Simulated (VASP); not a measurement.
These are PBE GGA, VASP's PBE PAW potentials (set 64) (plane waves; VASP) values and carry that method's errors.

A VASP calculation is set up with these files.

**INCAR**
```
ALGO=Normal
EDIFF=1E-6
EDIFFG=-0.02
ENCUT=400
GGA=PE
IBRION=2
ISIF=3
ISMEAR=0
LASPH=.TRUE.
LCHARG=.FALSE.
LMAXMIX=4
LREAL=.FALSE.
LWAVE=.FALSE.
NELM=100
NSW=60
PREC=Accurate
SIGMA=0.05
SYSTEM=GaSe
```

KPOINTS:
```
Automatic
0
Gamma
 6 6 2
```

POSCAR:
```
GaSe
1.0
  3.8262123602   0.0000000306   0.0000000000
 -1.9131056276   3.3135970393   0.0000000000
  0.0000000000   0.0000000000  17.5519832948
Ga Se
4 4
Cart
 -0.0000015448   2.2090658076   3.1541283380
  1.9131082774   1.1045312623  11.9301199854
  1.9131082774   1.1045312623  14.3978549568
 -0.0000015448   2.2090658076   5.6218633094
 -0.0000015448   2.2090658076  10.7575622952
  1.9131082774   1.1045312623   1.9815706478
  1.9131082774   1.1045312623   6.7944209996
 -0.0000015448   2.2090658076  15.5704126470
```

POTCAR, in this order: Ga_d Se (PBE.64 set). Program: vasp_std.

What VASP printed:

OSZICAR:
```
       N       E                     dE             d eps       ncg     rms          rms(c)
DAV:   1     0.654291590106E+03    0.65429E+03   -0.30375E+04  1333   0.193E+03
DAV:   2     0.785980634335E+02   -0.57569E+03   -0.56044E+03  1416   0.524E+02
DAV:   3    -0.239792260271E+02   -0.10258E+03   -0.99545E+02  1490   0.164E+02
DAV:   4    -0.305984475047E+02   -0.66192E+01   -0.65634E+01  1508   0.442E+01
DAV:   5    -0.308541170703E+02   -0.25567E+00   -0.25497E+00  1596   0.794E+00    0.714E+00
DAV:   6    -0.303900871236E+02    0.46403E+00   -0.93214E-01  1762   0.132E+01    0.437E+00
DAV:   7    -0.303321059515E+02    0.57981E-01   -0.67174E-01  1420   0.374E+00    0.793E-01
DAV:   8    -0.303350561018E+02   -0.29502E-02   -0.90099E-02  1474   0.289E+00    0.393E-01
DAV:   9    -0.303371885636E+02   -0.21325E-02   -0.13339E-02  1508   0.103E+00    0.159E-01
DAV:  10    -0.303372814502E+02   -0.92887E-04   -0.21164E-03  1671   0.309E-01    0.739E-02
DAV:  11    -0.303375441420E+02   -0.26269E-03   -0.59451E-04  1432   0.103E-01    0.205E-02
DAV:  12    -0.303375753847E+02   -0.31243E-04   -0.69189E-05  1480   0.570E-02    0.240E-02
DAV:  13    -0.303375861482E+02   -0.10764E-04   -0.29219E-05  1431   0.252E-02    0.546E-03
DAV:  14    -0.303375850225E+02    0.11257E-05   -0.59837E-06  1317   0.187E-02    0.254E-03
DAV:  15    -0.303375852899E+02   -0.26737E-06   -0.73672E-07   850   0.587E-03
   1 F= -.30337585E+02 E0= -.30337585E+02  d E =-.303376E+02
       N       E                     dE             d eps       ncg     rms          rms(c)
DAV:   1    -0.303655626370E+02   -0.27978E-01   -0.49823E-01  1729   0.788E+00    0.102E+00
DAV:   2    -0.303446512822E+02    0.20911E-01   -0.74334E-02  1704   0.353E+00    0.468E-01
DAV:   3    -0.303389534774E+02    0.56978E-02   -0.13258E-02  1782   0.104E+00    0.116E-01
DAV:   4    -0.303385754759E+02    0.37800E-03   -0.31256E-03  1495   0.405E-01    0.823E-02
DAV:   5    -0.303385377191E+02    0.37757E-04   -0.27054E-04  1657   0.192E-01    0.434E-02
DAV:   6    -0.303385030930E+02    0.34626E-04   -0.24249E-04  1645   0.187E-01    0.140E-02
DAV:   7    -0.303385002734E+02    0.28196E-05   -0.30682E-05  1545   0.638E-02    0.717E-03
DAV:   8    -0.303385006055E+02   -0.33211E-06   -0.83542E-06  1407   0.165E-02
   2 F= -.30338501E+02 E0= -.30338501E+02  d E =-.915316E-03
       N       E                     dE             d eps       ncg     rms          rms(c)
DAV:   1    -0.303413338720E+02   -0.28336E-02   -0.48113E-02  1734   0.248E+00    0.314E-01
DAV:   2    -0.303393450079E+02    0.19889E-02   -0.70772E-03  1704   0.104E+00    0.145E-01
DAV:   3    -0.303387787429E+02    0.56626E-03   -0.12838E-03  1737   0.333E-01    0.353E-02
DAV:   4    -0.303387386246E+02    0.40118E-04   -0.30852E-04  1463   0.133E-01    0.241E-02
DAV:   5    -0.303387364028E+02    0.22218E-05   -0.26949E-05  1583   0.552E-02    0.152E-02
DAV:   6    -0.303387316680E+02    0.47348E-05   -0.23625E-05  1408   0.585E-02    0.554E-03
DAV:   7    -0.303387306923E+02    0.97565E-06   -0.40799E-06  1117   0.268E-02
   3 F= -.30338731E+02 E0= -.30338731E+02  d E =-.114540E-02
```

File OUTCAR:
```
------------------------ aborting loop because EDIFF is reached ----------------------------------------
  FORCE on cell =-STRESS in cart. coord.  units (eV):
  Direction    XX          YY          ZZ          XY          YZ          ZX
  --------------------------------------------------------------------------------------
  Total       -0.0039598     -0.0039598      0.0745064     -0.0000000      0.0000000      0.0000000
  in kB       -0.0286436     -0.0286436      0.5389510     -0.0000000      0.0000000      0.0000000
  external PRESSURE =       0.1605546 kB  Pullay stress =       0.0000000 kB
  volume of cell :      221.49
      direct lattice vectors                 reciprocal lattice vectors
     3.818668992  0.000000029  0.000000000     0.261871348  0.151191452  0.000000000
    -1.909333946  3.307064292 -0.000000000    -0.000000002  0.302382992  0.000000000
     0.000000000 -0.000000000 17.538806489    -0.000000000  0.000000000  0.057016422
  FREE ENERGIE OF THE ION-ELECTRON SYSTEM (eV)
  ---------------------------------------------------
  free  energy   TOTEN  =       -30.3387306923 eV

  energy  without entropy=      -30.3387306923  energy(sigma->0) =      -30.33873069

 reached required accuracy - stopping structural energy minimisation
```
(Selected blocks of OUTCAR.)

CONTCAR:
```
GaSe
   1.00000000000000
     3.8186689920663301    0.0000000292215841    0.0000000000000000
    -1.9093339457639151    3.3070642918487532   -0.0000000000000000
     0.0000000000000000   -0.0000000000000000   17.5388064892601712
  Ga              Se
     4     4
Direct
     0.3333330000000032    0.6666669999999968    0.1796354483281472
     0.6666669999999968    0.3333330000000032    0.6796354483281472
     0.6666669999999968    0.3333330000000032    0.8203645516718528
     0.3333330000000032    0.6666669999999968    0.3203645516718528
     0.3333330000000032    0.6666669999999968    0.6129516630187967
     0.6666669999999968    0.3333330000000032    0.1129516630187966
     0.6666669999999968    0.3333330000000032    0.3870483369812034
     0.3333330000000032    0.6666669999999968    0.8870483369812033
```

Without a dispersion term in the relaxation, distances and binding between the weakly bound layers, chains or molecules are unreliable, and so is what depends on them.

The structure was generated: GaSe was put into the beta-GaS type (P6_3/mmc), a phase also known from measurement. This run relaxes it. Symmetry was kept, so distortions that lower it aren't found. The start is the result of an earlier pass.
